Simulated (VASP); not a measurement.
These are PBE GGA with D3 dispersion (zero damping), VASP's PBE PAW potentials (set 64) (plane waves; VASP) values and carry that method's errors.

The input files of a VASP run:

**KPOINTS**
```
Automatic mesh
0
Gamma
8 8 11
0 0 0
```

### INCAR
```
SYSTEM=IrO2
PREC=Accurate; ENCUT=520; LREAL=.FALSE.
LASPH=.TRUE.
EDIFF=1E-7; NELM=100; ALGO=Normal
LMAXMIX=6
ISMEAR=-5
GGA=PE; IVDW=11
ISIF=2
LWAVE=.FALSE.; LCHARG=.TRUE.; LORBIT=11
NEDOS=601
LEFG=.TRUE.
```

POSCAR:
```
IrO2
1
    4.5240546759     0.0000000000     0.0000000000
    0.0000000000     4.5240546759     0.0000000000
    0.0000000000     0.0000000000     3.1810729786
Ir O
2 4
Direct
  0.0000000000   0.0000000000   0.0000000000
  0.5000000000   0.5000000000   0.5000000000
  0.3082785294   0.3082785294   0.0000000000
  0.8082785294   0.1917214706   0.5000000000
  0.1917214706   0.8082785294   0.5000000000
  0.6917214706   0.6917214706   0.0000000000
```

POTCAR, in this order: Ir O (PBE.64 set). Program: vasp_std.

What will the output report for the number of irreducible k-points (NKPTS), largest plane-wave count, number of space-group operations, FFT grid (NGX, NGY, NGZ)?

* **number of irreducible k-points (NKPTS)**: 90
* **largest plane-wave count**: 1770
* **number of space-group operations**: 16
* **FFT grid (NGX, NGY, NGZ)**: 36 × 36 × 24

The compound is IrO2 in the rutile structure. It was relaxed first.
